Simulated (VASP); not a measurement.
Output of a VASP run:

File OSZICAR:
```
       N       E                     dE             d eps       ncg     rms          rms(c)
DAV:   1     0.237340007907E+03    0.23734E+03   -0.15795E+04  3672   0.161E+03
DAV:   2    -0.110557355788E+02   -0.24840E+03   -0.23735E+03  3272   0.621E+02
DAV:   3    -0.277644496980E+02   -0.16709E+02   -0.15880E+02  3648   0.119E+02
DAV:   4    -0.283776520122E+02   -0.61320E+00   -0.60315E+00  3148   0.188E+01
DAV:   5    -0.284002558155E+02   -0.22604E-01   -0.21905E-01  3140   0.281E+00    0.376E+01
DAV:   6    -0.275379634980E+02    0.86229E+00   -0.15686E+01  3192   0.327E+01    0.133E+01
DAV:   7    -0.270417981355E+02    0.49617E+00   -0.31764E+00  3344   0.195E+01    0.111E+01
DAV:   8    -0.270086833893E+02    0.33115E-01   -0.18379E-01  3408   0.538E+00    0.333E+00
DAV:   9    -0.269918509450E+02    0.16832E-01   -0.32903E-02  3292   0.181E+00    0.115E+00
DAV:  10    -0.269887080954E+02    0.31428E-02   -0.31550E-02  3464   0.209E+00    0.529E-01
DAV:  11    -0.269879968526E+02    0.71124E-03   -0.35196E-03  2548   0.518E-01    0.117E-01
DAV:  12    -0.269879961456E+02    0.70693E-06   -0.21891E-04  3552   0.148E-01    0.350E-02
DAV:  13    -0.269879904437E+02    0.57019E-05   -0.18586E-05  3224   0.577E-02    0.701E-03
DAV:  14    -0.269879905470E+02   -0.10323E-06   -0.23865E-06  1568   0.151E-02
   1 F= -.26987991E+02 E0= -.26986997E+02  d E =-.198712E-02  mag=    -0.0000     0.0000     0.0000
       N       E                     dE             ncg
       N       E                     dE             ncg
       N       E                     dE             ncg
```

File OUTCAR:
```
------------------------ aborting loop because EDIFF is reached ----------------------------------------
  FORCE on cell =-STRESS in cart. coord.  units (eV):
  Direction    XX          YY          ZZ          XY          YZ          ZX
  --------------------------------------------------------------------------------------
  Total       -0.0434766     -0.0434766     -0.0434766      0.0000000      0.0000000     -0.0000000
  in kB       -1.0857432     -1.0857432     -1.0857432      0.0000000      0.0000000     -0.0000000
  external PRESSURE =      -1.0857432 kB  Pullay stress =       0.0000000 kB
  volume of cell :       64.16
      direct lattice vectors                 reciprocal lattice vectors
     4.003254237  0.000000000  0.000000000     0.249796775  0.000000000  0.000000000
     0.000000000  4.003254237  0.000000000     0.000000000  0.249796775  0.000000000
     0.000000000  0.000000000  4.003254237     0.000000000  0.000000000  0.249796775
  FREE ENERGIE OF THE ION-ELECTRON SYSTEM (eV)
  ---------------------------------------------------
  free  energy   TOTEN  =       -26.9879905470 eV

  energy  without entropy=      -26.9860034298  energy(sigma->0) =      -26.98699699

 Ion:    1  E_soc:     -0.6816688

 Ion:    2  E_soc:     -0.0679753

 Ion:    3  E_soc:     -0.0679753

 Ion:    4  E_soc:     -0.0679753
```
(Selected blocks of OUTCAR.)

File POSCAR:
```
LuPd3
1
    4.0032542374     0.0000000000     0.0000000000
    0.0000000000     4.0032542374     0.0000000000
   -0.0000000000    -0.0000000000     4.0032542374
Lu Pd
1 3
Direct
  0.0000000000   0.0000000000   0.0000000000
  0.5000000000   0.0000000000   0.5000000000
  0.0000000000   0.5000000000   0.5000000000
  0.5000000000   0.5000000000   0.0000000000
```

Question: Write an INCAR and KPOINTS that could have produced this output.

Answer: This is not unique; one that fits is the input of the run itself, PBEsol GGA with spin-orbit coupling, plane waves, VASP's PBE PAW potentials (set 64).

### INCAR
```
SYSTEM = LuPd3
PREC = Accurate
ENCUT = 400
EDIFF = 1E-6
NELM = 100
ALGO = Normal
LREAL = .FALSE.
LASPH = .TRUE.
ISMEAR = 0
SIGMA = 0.05
GGA = PS
LMAXMIX = 6
LWAVE = .FALSE.
LCHARG = .FALSE.
LSORBIT = .TRUE.
MAGMOM = 0 0 0 0 0 0 0 0 0 0 0 0
GGA_COMPAT = .FALSE.
```

File KPOINTS:
```
Regular mesh
0
Gamma
  7 7 7
```

### KPOINTS_OPT
```
k-points along high-symmetry lines
8
Line-mode
Reciprocal
  0.000000   0.000000   0.000000 ! GAMMA
  0.000000   0.500000   0.000000 ! X

  0.000000   0.500000   0.000000 ! X
  0.500000   0.500000   0.000000 ! M

  0.500000   0.500000   0.000000 ! M
  0.000000   0.000000   0.000000 ! GAMMA

  0.000000   0.000000   0.000000 ! GAMMA
  0.500000   0.500000   0.500000 ! R

  0.500000   0.500000   0.500000 ! R
  0.000000   0.500000   0.000000 ! X

  0.500000   0.500000   0.500000 ! R
  0.500000   0.500000   0.000000 ! M
```

POTCAR, in this order: Lu_3 Pd (PBE.64 set). Program: vasp_ncl.

The structure comes from a computed database's LuPd3 entry (Pm-3m); how it stands against other phases isn't given here. It was relaxed first.
